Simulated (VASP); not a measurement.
# NiGe: structure and properties in VASP, part 4 of 9

What structure does NiGe take at this level, and what are its properties? The start is a cell from a database of measured crystal structures.

VASP 6.6.1; optB86b-vdW, DFT+U (Ni d 4 eV), spin-polarised from a ferromagnetic start; plane waves and PAW (Ni, Ge_d).

Still holding for the runs below: A U on the itinerant d states of such a compound is hard to justify; it moves the bands at the Fermi level.

So far, pressure (GPa): step 2 (full relaxation (optB86b-vdW + U)) -0.0324; step 3 (second relaxation) 0.00877.

## 4. Single point with fields (optB86b-vdW + U)

The relaxed cell gets a fresh self-consistent run, on a basis set for its own volume, to fix the density and to check the remaining stress.

The input, INCAR:

```
SYSTEM = NiGe
PREC = Accurate
ENCUT = 410
EDIFF = 1E-06
NELM = 100
ISMEAR = 0
SIGMA = 0.05
LREAL = .FALSE.
ALGO = Normal
GGA = MK
AGGAC = 0
LUSE_VDW = .TRUE.
PARAM1 = 0.1234
PARAM2 = 1
LASPH = .TRUE.
NBANDS = 66
ISPIN = 2
MAGMOM = 1 1 1 1 0 0 0 0
LDAU = .TRUE.
LDAUTYPE = 2
LDAUL = 2 -1
LDAUU = 4 0
LDAUJ = 0 0
LDAUPRINT = 1
LMAXMIX = 4
LORBIT = 11
LWAVE = .FALSE.
LCHARG = .TRUE.
ISIF = 2
LELF = .TRUE.
LVHAR = .TRUE.
```

The input, POSCAR:

```
NiGe
1.0
    5.2469992178      0.0000000000      0.0000000000
    0.0000000000      3.4537825092      0.0000000000
    0.0000000000      0.0000000000      5.7191339554
Ni Ge
4 4
Direct
    0.9928711666      0.7500000000      0.1925411060
    0.0071288334      0.2500000000      0.8074588940
    0.5071288334      0.2500000000      0.6925411060
    0.4928711666      0.7500000000      0.3074588940
    0.8073138973      0.7500000000      0.5902874094
    0.1926861027      0.2500000000      0.4097125906
    0.6926861027      0.2500000000      0.0902874094
    0.3073138973      0.7500000000      0.9097125906
```

The input, KPOINTS:

```
Automatic mesh
0
Gamma
5 8 5
0 0 0
```

The projector-augmented-wave data sets are Ni and Ge_d (PBE family, release 64).

Command:

```console
$ mpirun -np 4 vasp_std
```

Output:

```text
[banner, memory and clock lines left out]
running    4 mpi-ranks, on    1 nodes
 distrk:  each k-point on    4 cores,    1 groups
 distr:  one band on    1 cores,    4 groups

 POSCAR found type information on POSCAR NiGe
 POSCAR found :  2 types and       8 ions
 [... a notice as in an earlier step ...]

 [... a notice as in an earlier step ...]

 LDA part: xc-table for (Slater+PW92), standard interpolation
|                                                                             |
|           W    W    AA    RRRRR   N    N  II  N    N   GGGG   !!!           |
|           W    W   A  A   R    R  NN   N  II  NN   N  G    G  !!!           |
|           W    W  A    A  R    R  N N  N  II  N N  N  G       !!!           |
|           W WW W  AAAAAA  RRRRR   N  N N  II  N  N N  G  GGG   !            |
|           WW  WW  A    A  R   R   N   NN  II  N   NN  G    G                |
|           W    W  A    A  R    R  N    N  II  N    N   GGGG   !!!           |
|                                                                             |
|     The number of bands has been changed from the values supplied in        |
|     The orbitals not found in the WAVECAR file will be initialized with     |
|     random numbers, which is usually adequate. For correlated               |
|     calculations, however, you should redo the groundstate calculation.     |
|     I found NBANDS = 66. Now, NBANDS = 68.                                  |
|                                                                             |

 POSCAR, INCAR and KPOINTS ok, starting setup
 FFT: planning ... GRIDC
 FFT: planning ... GRID_SOFT
 FFT: planning ... GRID
 WAVECAR not read
 entering main loop
       N       E                     dE             d eps       ncg     rms          rms(c)
DAV:   1     0.934526484623E+03    0.93453E+03   -0.32765E+04 15080   0.332E+03
DAV:   2     0.179849324415E+03   -0.75468E+03   -0.69739E+03 12240   0.752E+02
DAV:   3     0.146743410366E+01   -0.17838E+03   -0.17076E+03 12372   0.216E+02
DAV:   4    -0.107760636023E+02   -0.12243E+02   -0.12136E+02 13628   0.666E+01
DAV:   5    -0.110361640913E+02   -0.26010E+00   -0.25996E+00 13620   0.111E+01    0.191E+01
DAV:   6    -0.138941504230E+02   -0.28580E+01   -0.22888E+01 16208   0.526E+01    0.183E+01
DAV:   7    -0.959623706568E+01    0.42979E+01   -0.10189E+01 13644   0.381E+01    0.446E+00
DAV:   8    -0.964649361828E+01   -0.50257E-01   -0.77208E-01 15128   0.573E+00    0.264E+00
DAV:   9    -0.962841293153E+01    0.18081E-01   -0.17567E-01 13584   0.367E+00    0.918E-01
DAV:  10    -0.963142456030E+01   -0.30116E-02   -0.16157E-02 16076   0.124E+00    0.345E-01
DAV:  11    -0.963282201356E+01   -0.13975E-02   -0.63215E-03 13540   0.489E-01    0.161E-01
DAV:  12    -0.963323095667E+01   -0.40894E-03   -0.12092E-03 13516   0.344E-01    0.798E-02
DAV:  13    -0.963331265720E+01   -0.81701E-04   -0.22780E-04 13204   0.115E-01    0.370E-02
DAV:  14    -0.963331844568E+01   -0.57885E-05   -0.50488E-05 12936   0.429E-02    0.159E-02
DAV:  15    -0.963332070362E+01   -0.22579E-05   -0.40158E-06 11040   0.183E-02    0.462E-03
DAV:  16    -0.963332140308E+01   -0.69947E-06   -0.18697E-06  8960   0.906E-03
   1 F= -.96333214E+01 E0= -.96327947E+01  d E =-.105332E-02  mag=    -0.0003
```

The job ended after 67 s (4 MPI ranks of Intel Xeon 6975P-C (Granite Rapids), shared host; peak memory 1.2 GiB; 4.4 min of CPU time).

Parts of OUTCAR (step 4):

```text
  LATTYP: Found a simple orthorhombic cell.
 ALAT       =     3.4537825092
 B/A-ratio  =     1.5192037147
 C/A-ratio  =     1.6559044874

 Found     45 irreducible k-points:

   k-points           NKPTS =     45   k-points in BZ     NKDIM =     45   number of bands    NBANDS=     68

   ENCUT  =  410.0 eV  30.13 Ry    5.49 a.u.   8.66  5.70  9.44*2*pi/ulx,y,z

   NELECT =      96.0000    total number of electrons

atom =   1  type =  1  l = 2

 onsite density matrix

spin component  1

  0.8598 -0.0382  0.0000 -0.0000  0.0000
 -0.0382  0.8479 -0.0000  0.0000 -0.0000
  0.0000 -0.0000  0.8875  0.0245  0.0126
 -0.0000  0.0000  0.0245  0.8724  0.0210
  0.0000 -0.0000  0.0126  0.0210  0.8934

spin component  2

  0.8597 -0.0382  0.0000 -0.0000  0.0000
 -0.0382  0.8479 -0.0000  0.0000 -0.0000
  0.0000 -0.0000  0.8875  0.0245  0.0126
 -0.0000  0.0000  0.0245  0.8724  0.0210
  0.0000 -0.0000  0.0126  0.0210  0.8934

 occupancies and eigenvectors

  o =  0.8151  v =  0.0000  0.0000  0.0000  0.0000  0.0000  0.6506  0.7594 -0.0000  0.0000 -0.0000      0.0000  0.0000  0.0000  0.0000  0.0000  0.0000  0.0000  0.0000  0.0000  0.0000
  o =  0.8151  v =  0.6505  0.7595 -0.0000  0.0000 -0.0000  0.0000  0.0000  0.0000  0.0000  0.0000      0.0000  0.0000  0.0000  0.0000  0.0000  0.0000  0.0000  0.0000  0.0000  0.0000
  o =  0.8515  v =  0.0000  0.0000  0.0000  0.0000  0.0000  0.0000 -0.0000 -0.4744  0.8357 -0.2765      0.0000  0.0000  0.0000  0.0000  0.0000  0.0000  0.0000  0.0000  0.0000  0.0000
  o =  0.8516  v =  0.0000 -0.0000 -0.4745  0.8357 -0.2764  0.0000  0.0000  0.0000  0.0000  0.0000      0.0000  0.0000  0.0000  0.0000  0.0000  0.0000  0.0000  0.0000  0.0000  0.0000
  o =  0.8784  v =  0.0000  0.0000  0.0000  0.0000  0.0000  0.0000 -0.0000 -0.6621 -0.1318  0.7377      0.0000  0.0000  0.0000  0.0000  0.0000  0.0000  0.0000  0.0000  0.0000  0.0000
  o =  0.8784  v =  0.0000 -0.0000 -0.6621 -0.1320  0.7377  0.0000  0.0000  0.0000  0.0000  0.0000      0.0000  0.0000  0.0000  0.0000  0.0000  0.0000  0.0000  0.0000  0.0000  0.0000
  o =  0.8925  v =  0.0000  0.0000  0.0000  0.0000  0.0000 -0.7594  0.6506 -0.0000  0.0000 -0.0000      0.0000  0.0000  0.0000  0.0000  0.0000  0.0000  0.0000  0.0000  0.0000  0.0000
  o =  0.8925  v = -0.7595  0.6505 -0.0000  0.0000 -0.0000  0.0000  0.0000  0.0000  0.0000  0.0000      0.0000  0.0000  0.0000  0.0000  0.0000  0.0000  0.0000  0.0000  0.0000  0.0000
  o =  0.9233  v =  0.0000  0.0000  0.0000  0.0000  0.0000  0.0000  0.0000  0.5801  0.5331  0.6159      0.0000  0.0000  0.0000  0.0000  0.0000  0.0000  0.0000  0.0000  0.0000  0.0000
  o =  0.9233  v =  0.0000  0.0000  0.5800  0.5330  0.6160  0.0000  0.0000  0.0000  0.0000  0.0000      0.0000  0.0000  0.0000  0.0000  0.0000  0.0000  0.0000  0.0000  0.0000  0.0000

atom =   2  type =  1  l = 2

 onsite density matrix

spin component  1

  0.8598 -0.0382  0.0000 -0.0000 -0.0000
 -0.0382  0.8479 -0.0000  0.0000 -0.0000
  0.0000 -0.0000  0.8875  0.0245  0.0126
 -0.0000  0.0000  0.0245  0.8724  0.0210
 -0.0000 -0.0000  0.0126  0.0210  0.8934

spin component  2

  0.8597 -0.0382  0.0000 -0.0000 -0.0000
 -0.0382  0.8479 -0.0000  0.0000 -0.0000
  0.0000 -0.0000  0.8875  0.0245  0.0126
 -0.0000  0.0000  0.0245  0.8724  0.0210
 -0.0000 -0.0000  0.0126  0.0210  0.8934

 occupancies and eigenvectors

  o =  0.8151  v =  0.0000  0.0000  0.0000  0.0000  0.0000  0.6506  0.7594 -0.0000  0.0000  0.0000      0.0000  0.0000  0.0000  0.0000  0.0000  0.0000  0.0000  0.0000  0.0000  0.0000
  o =  0.8151  v =  0.6505  0.7595 -0.0000  0.0000  0.0000  0.0000  0.0000  0.0000  0.0000  0.0000      0.0000  0.0000  0.0000  0.0000  0.0000  0.0000  0.0000  0.0000  0.0000  0.0000
  o =  0.8515  v =  0.0000  0.0000  0.0000  0.0000  0.0000  0.0000  0.0000  0.4744 -0.8357  0.2765      0.0000  0.0000  0.0000  0.0000  0.0000  0.0000  0.0000  0.0000  0.0000  0.0000
  o =  0.8516  v =  0.0000  0.0000  0.4745 -0.8357  0.2764  0.0000  0.0000  0.0000  0.0000  0.0000      0.0000  0.0000  0.0000  0.0000  0.0000  0.0000  0.0000  0.0000  0.0000  0.0000
  o =  0.8784  v =  0.0000  0.0000  0.0000  0.0000  0.0000  0.0000  0.0000  0.6621  0.1318 -0.7377      0.0000  0.0000  0.0000  0.0000  0.0000  0.0000  0.0000  0.0000  0.0000  0.0000
  o =  0.8784  v =  0.0000  0.0000  0.6621  0.1320 -0.7377  0.0000  0.0000  0.0000  0.0000  0.0000      0.0000  0.0000  0.0000  0.0000  0.0000  0.0000  0.0000  0.0000  0.0000  0.0000
  o =  0.8925  v =  0.0000  0.0000  0.0000  0.0000  0.0000 -0.7594  0.6506 -0.0000  0.0000  0.0000      0.0000  0.0000  0.0000  0.0000  0.0000  0.0000  0.0000  0.0000  0.0000  0.0000
  o =  0.8925  v = -0.7595  0.6505 -0.0000  0.0000  0.0000  0.0000  0.0000  0.0000  0.0000  0.0000      0.0000  0.0000  0.0000  0.0000  0.0000  0.0000  0.0000  0.0000  0.0000  0.0000
  o =  0.9233  v =  0.0000  0.0000  0.0000  0.0000  0.0000  0.0000  0.0000  0.5801  0.5331  0.6159      0.0000  0.0000  0.0000  0.0000  0.0000  0.0000  0.0000  0.0000  0.0000  0.0000
  o =  0.9233  v =  0.0000  0.0000  0.5800  0.5330  0.6160  0.0000  0.0000  0.0000  0.0000  0.0000      0.0000  0.0000  0.0000  0.0000  0.0000  0.0000  0.0000  0.0000  0.0000  0.0000

atom =   3  type =  1  l = 2

 onsite density matrix

spin component  1

  0.8598  0.0382 -0.0000 -0.0000  0.0000
  0.0382  0.8479  0.0000 -0.0000 -0.0000
 -0.0000  0.0000  0.8875 -0.0245  0.0126
[...]
o =  0.8515  v =  0.0000  0.0000  0.0000  0.0000  0.0000  0.0000  0.0000 -0.4744 -0.8357 -0.2765      0.0000  0.0000  0.0000  0.0000  0.0000  0.0000  0.0000  0.0000  0.0000  0.0000
  o =  0.8516  v =  0.0000  0.0000 -0.4745 -0.8357 -0.2764  0.0000  0.0000  0.0000  0.0000  0.0000      0.0000  0.0000  0.0000  0.0000  0.0000  0.0000  0.0000  0.0000  0.0000  0.0000
  o =  0.8784  v =  0.0000  0.0000  0.0000  0.0000  0.0000  0.0000  0.0000  0.6621 -0.1318 -0.7377      0.0000  0.0000  0.0000  0.0000  0.0000  0.0000  0.0000  0.0000  0.0000  0.0000
  o =  0.8784  v =  0.0000  0.0000  0.6621 -0.1320 -0.7377  0.0000  0.0000  0.0000  0.0000  0.0000      0.0000  0.0000  0.0000  0.0000  0.0000  0.0000  0.0000  0.0000  0.0000  0.0000
  o =  0.8925  v =  0.0000  0.0000  0.0000  0.0000  0.0000 -0.7594 -0.6506  0.0000 -0.0000 -0.0000      0.0000  0.0000  0.0000  0.0000  0.0000  0.0000  0.0000  0.0000  0.0000  0.0000
  o =  0.8925  v = -0.7595 -0.6505  0.0000 -0.0000 -0.0000  0.0000  0.0000  0.0000  0.0000  0.0000      0.0000  0.0000  0.0000  0.0000  0.0000  0.0000  0.0000  0.0000  0.0000  0.0000
  o =  0.9233  v =  0.0000  0.0000  0.0000  0.0000  0.0000  0.0000 -0.0000  0.5801 -0.5331  0.6159      0.0000  0.0000  0.0000  0.0000  0.0000  0.0000  0.0000  0.0000  0.0000  0.0000
  o =  0.9233  v =  0.0000 -0.0000  0.5800 -0.5330  0.6160  0.0000  0.0000  0.0000  0.0000  0.0000      0.0000  0.0000  0.0000  0.0000  0.0000  0.0000  0.0000  0.0000  0.0000  0.0000

 E-fermi :   8.9505

 spin component 1
 k-point     1 :       0.0000    0.0000    0.0000
  band No.  band energies     occupation
    ...
     44       6.8106      1.00000
     45       7.1574      1.00000
     46       7.6424      1.00000
     47       7.8455      1.00000
     48       8.0686      1.00000
     49       9.6235      0.00000
     50       9.9396      0.00000
     51      12.9395      0.00000
     52      13.2172      0.00000
     53      13.5276      0.00000
    ...

 k-point     2 :       0.2000    0.0000    0.0000
  band No.  band energies     occupation
    ...
     44       6.8647      1.00000
     45       6.9316      1.00000
     46       7.3303      1.00000
     47       8.0528      1.00000
     48       8.6410      1.00000
     49      10.2810      0.00000
     50      10.9704      0.00000
     51      12.7015      0.00000
     52      13.0665      0.00000
     53      13.1196      0.00000
    ...

 k-point     3 :       0.4000    0.0000    0.0000
  band No.  band energies     occupation
    ...
     42       6.5203      1.00000
     43       6.8152      1.00000
     44       6.8318      1.00000
     45       6.8569      1.00000
     46       6.9693      1.00000
     47       9.0389      0.00619
     48       9.8192      0.00000
     49      10.8858      0.00000
     50      11.2660      0.00000
     51      11.8071      0.00000
    ...

 k-point     4 :       0.0000    0.1250    0.0000
  band No.  band energies     occupation
    ...
     44       6.8254      1.00000
     45       7.3084      1.00000
     46       7.6852      1.00000
     47       7.6976      1.00000
     48       7.9374      1.00000
     49       9.8960      0.00000
     50       9.9849      0.00000
     51      11.3413      0.00000
     52      11.5688      0.00000
     53      12.9081      0.00000
    ...

Total vdW correction in eV:     16.8387743

  Total       -0.0038463      0.0308949     -0.0487071      0.0000000      0.0000000      0.0000000
  in kB       -0.0594588      0.4775960     -0.7529505      0.0000000      0.0000000      0.0000000
  external PRESSURE =      -0.1116044 kB  Pullay stress =       0.0000000 kB

  energy-cutoff  :      410.00
  volume of cell :      103.64
      direct lattice vectors                 reciprocal lattice vectors
     5.246999218  0.000000000  0.000000000     0.190585125  0.000000000  0.000000000
     0.000000000  3.453782509  0.000000000     0.000000000  0.289537629  0.000000000
     0.000000000  0.000000000  5.719133955     0.000000000  0.000000000  0.174851648

 POSITION                                       TOTAL-FORCE (eV/Angst)
 -----------------------------------------------------------------------------------
      5.20959      2.59034      1.10117        -0.003175     -0.000000     -0.004747
      0.03740      0.86345      4.61797         0.003175      0.000000      0.004747
      2.66090      0.86345      3.96074         0.003175     -0.000000     -0.004747
      2.58609      2.59034      1.75840        -0.003175     -0.000000      0.004747
      4.23598      2.59034      3.37593         0.002664      0.000000     -0.001683
      1.01102      0.86345      2.34320        -0.002664      0.000000      0.001683
      3.63452      0.86345      0.51637        -0.002664     -0.000000     -0.001683
      1.61248      2.59034      5.20277         0.002664     -0.000000      0.001683
 -----------------------------------------------------------------------------------
    total drift:                                0.000000     -0.000000     -0.000000

  FREE ENERGIE OF THE ION-ELECTRON SYSTEM (eV)
  ---------------------------------------------------
  free  energy   TOTEN  =        -9.6333214031 eV

  energy  without entropy=       -9.6322680838  energy(sigma->0) =       -9.63279474

Total vdW correction in eV:     16.8388619

 total charge
# of ion       s       p       d       tot
------------------------------------------
    1        0.456   0.535   8.687   9.677
    2        0.456   0.535   8.687   9.677
    3        0.456   0.535   8.687   9.677
    4        0.456   0.535   8.687   9.677
    5        1.149   1.195  10.088  12.431
    6        1.149   1.195  10.088  12.431
    7        1.149   1.195  10.088  12.431
    8        1.149   1.195  10.088  12.431
--------------------------------------------------
tot          6.418   6.917  75.099  88.433

 magnetization (x)
# of ion       s       p       d       tot
------------------------------------------
    1        0.000  -0.000  -0.000  -0.000
    2        0.000  -0.000  -0.000  -0.000
    3        0.000  -0.000  -0.000  -0.000
    4        0.000  -0.000  -0.000  -0.000
    5       -0.000  -0.000  -0.000  -0.000
    6       -0.000  -0.000  -0.000  -0.000
    7       -0.000  -0.000  -0.000  -0.000
    8       -0.000  -0.000  -0.000  -0.000
--------------------------------------------------
tot         -0.000  -0.000  -0.000  -0.000

[... 4 parts as in an earlier step ...]

[... 10 further parts left out ...]
```

With spin, VASP writes an ELF for each channel.

This step gave:

```
electronic steps    : 16
bands               : 68
free energy (TOTEN) : -9.633 eV
pressure            : -0.01116 GPa
```

Valence electrons inside each PAW sphere by angular momentum. Sphere charges, by row:

| atom | s (e) | p (e) | d (e) | tot (e) |
| --- | --- | --- | --- | --- |
| Ni1 | 0.456 | 0.535 | 8.687 | 9.677 |
| Ni2 | 0.456 | 0.535 | 8.687 | 9.677 |
| Ni3 | 0.456 | 0.535 | 8.687 | 9.677 |
| Ni4 | 0.456 | 0.535 | 8.687 | 9.677 |
| Ge5 | 1.149 | 1.195 | 10.09 | 12.43 |
| Ge6 | 1.149 | 1.195 | 10.09 | 12.43 |
| Ge7 | 1.149 | 1.195 | 10.09 | 12.43 |
| Ge8 | 1.149 | 1.195 | 10.09 | 12.43 |

Electrostatic potential energy in the ac plane at fractional y = 0.250, with atoms of Ni and Ge within 0.2 Å of it. With pseudopotentials it is smooth inside the atoms' cores, unlike the true potential.

Values in eV, 15 rows by 14 columns, each cell a mean:
```
-13  -7  -1   1   2   2   1  -2 -11 -22 -22 -11  -5 -10
-59 -34  -8   0   1   1  -1  -3  -3  -3  -2  -3 -13 -45
-74 -59 -14  -1   0  -5 -16 -22 -13  -3   0  -3 -22 -69
-67 -43 -10   0  -2 -17 -55 -68 -44 -10   0  -1 -15 -54
-22 -12  -3   0  -3 -24 -67 -74 -57 -14  -1   0  -4 -15
 -3  -3  -3  -3  -3 -14 -43 -56 -33  -8   0   1   1  -1
 -2 -13 -23 -23 -12  -6 -10 -13  -7  -1   2   2   2   1
 -9 -34 -49 -48 -31  -8  -1   0   1   2   2   2   2   0
-15 -43 -58 -57 -40 -13   0   2   3   3   3   3   2   0
-11 -37 -52 -51 -34  -9   0   2   2   2   1   2   2   0
 -3 -16 -29 -28 -15  -2   1   1  -1  -4  -4  -1   1   1
  1  -1  -4  -4  -1   1   1  -3 -16 -29 -29 -15  -2   1
  2   2   2   1   2   2   0 -11 -36 -52 -51 -35  -9   0
  2   3   3   3   3   2  -1 -16 -43 -58 -58 -41 -13   0
  0   1   2   2   2   2   0 -10 -33 -49 -48 -32  -8  -1
```
Columns run along a (5.2 Å; values clipped at the 3rd and 97th percentile), rows up along c (5.7 Å). Atoms in or near the plane, at fractional coordinates: Ni at (0.01, 0.81), Ni at (0.51, 0.69), Ge at (0.19, 0.41), Ge at (0.69, 0.09).

Valence density in the ac plane at fractional y = 0.250, with atoms of Ni and Ge within 0.2 Å of it. It is the smooth field of the valence electrons, not physical close to the nuclei.

Ten even steps from '0' (0 e/Å³) to '9' (14 e/Å³), each cell a mean:
```
00000000000000
41000000000002
83000001000015
52000035200003
10000157300000
00000023100000
00000000000000
01541000000000
03992000000000
02661000000000
00110000000000
00000000011000
00000000266100
00000000399300
00000000154100
```
Columns run along a (5.2 Å), rows up along c (5.7 Å). Atoms in or near the plane, at fractional coordinates: Ni at (0.01, 0.81), Ni at (0.51, 0.69), Ge at (0.19, 0.41), Ge at (0.69, 0.09).

ELF of up spins in the ac plane at fractional y = 0.250, with atoms of Ni and Ge within 0.2 Å of it. It is the smooth field of the valence electrons, not physical close to the nuclei.

Values, 15 rows by 14 columns, each cell a mean:
```
0.17 0.20 0.19 0.20 0.19 0.20 0.29 0.40 0.45 0.47 0.48 0.47 0.35 0.21
0.03 0.10 0.21 0.23 0.26 0.23 0.24 0.29 0.36 0.42 0.45 0.35 0.23 0.06
0.00 0.03 0.17 0.23 0.25 0.21 0.19 0.16 0.20 0.24 0.30 0.24 0.14 0.01
0.01 0.06 0.17 0.23 0.22 0.16 0.04 0.01 0.06 0.17 0.23 0.23 0.17 0.04
0.16 0.20 0.24 0.31 0.25 0.14 0.01 0.00 0.03 0.17 0.23 0.26 0.21 0.19
0.30 0.36 0.42 0.45 0.36 0.23 0.07 0.04 0.11 0.21 0.23 0.26 0.23 0.24
0.40 0.45 0.45 0.47 0.47 0.35 0.21 0.17 0.19 0.19 0.19 0.18 0.20 0.28
0.39 0.39 0.24 0.27 0.45 0.46 0.32 0.20 0.17 0.15 0.11 0.09 0.12 0.27
0.41 0.29 0.19 0.19 0.35 0.46 0.39 0.23 0.16 0.11 0.07 0.06 0.10 0.28
0.43 0.38 0.21 0.21 0.38 0.42 0.34 0.23 0.22 0.21 0.16 0.11 0.13 0.30
0.41 0.46 0.42 0.39 0.39 0.35 0.29 0.31 0.38 0.38 0.33 0.28 0.23 0.28
0.31 0.38 0.38 0.33 0.28 0.23 0.29 0.41 0.46 0.42 0.39 0.40 0.35 0.28
0.23 0.21 0.20 0.15 0.11 0.13 0.29 0.43 0.38 0.21 0.20 0.38 0.42 0.34
0.23 0.15 0.11 0.07 0.05 0.10 0.27 0.40 0.29 0.19 0.20 0.34 0.47 0.40
0.19 0.16 0.15 0.11 0.09 0.13 0.27 0.39 0.39 0.23 0.26 0.46 0.46 0.32
```
Columns run along a (5.2 Å), rows up along c (5.7 Å). Atoms in or near the plane, at fractional coordinates: Ni at (0.01, 0.81), Ni at (0.51, 0.69), Ge at (0.19, 0.41), Ge at (0.69, 0.09).

In this run the pressure is -0.01 GPa, small enough to go on.

[end of part 4 of 9]

[Lines on the potential files, build, host, timing and source positions are cut from VASP's logs without a mark.]

[Logs are printed without paths, hosts, clocks, repeated set-up lines and the standing remarks that a program may print on its own settings, such as how far it seeks lower states.]

[Hosts, paths, dates, database ids (printed as entryN), source tags and the programs' standing remarks are cut or masked in the printed files.]

[A measured line is paired with the nearest computed mode of its activity, which favours agreement.]

[In band tables of VASP the shares of atoms and orbitals are scaled to a sum of 1 inside the atoms' spheres.]
